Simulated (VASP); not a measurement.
Here is the system:

```yaml
crystal:
  lattice:
    - [5.39682, 0.00000, 0.00000]
    - [0.00000, 5.39682, 0.00000]
    - [0.00000, 0.00000, 5.39682]
  atoms:
    - { symbol: Fe, position: [0.00278, 0.49347, 0.50324] }
    - { symbol: Fe, position: [0.50661, 0.50458, 0.99191] }
    - { symbol: Fe, position: [0.49555, 0.00220, 0.50413] }
    - { symbol: Fe, position: [0.00360, 0.00277, 0.01100] }
    - { symbol: S, position: [0.38281, 0.11873, 0.89566] }
    - { symbol: S, position: [0.61692, 0.87915, 0.10681] }
    - { symbol: S, position: [0.12227, 0.89215, 0.37457] }
    - { symbol: S, position: [0.87687, 0.11103, 0.62132] }
    - { symbol: S, position: [0.88601, 0.38009, 0.10824] }
    - { symbol: S, position: [0.10486, 0.61701, 0.88324] }
    - { symbol: S, position: [0.60990, 0.60796, 0.62346] }
    - { symbol: S, position: [0.39182, 0.39083, 0.37642] }
```

Computed with revPBE GGA, VASP's PBE PAW potentials (set 64) (plane waves; VASP 6.6.1). Numerical set-up: 300 eV cut-off, 3×3×3 Γ-centred mesh shifted by (0.5, 0.5, 0.5), Fermi-Dirac smearing of 0.020 eV, potentials Fe S.

At this cut-off the stress carries a Pulay error, which pulls relaxed volumes low.

Give the stress tensor in GPa (positive for a compressed cell).

```
 3.56   0.62   0.21
 0.62   3.68  -0.15
 0.21  -0.15   4.50
```
The pressure is its mean diagonal, 3.91 GPa.

The structure comes from a computed database's FeS2 entry; how it stands against other phases isn't given here. The cell was not relaxed at this level, atoms are displaced from their ideal sites. The run is not spin-polarised, so no magnetic state was tried.
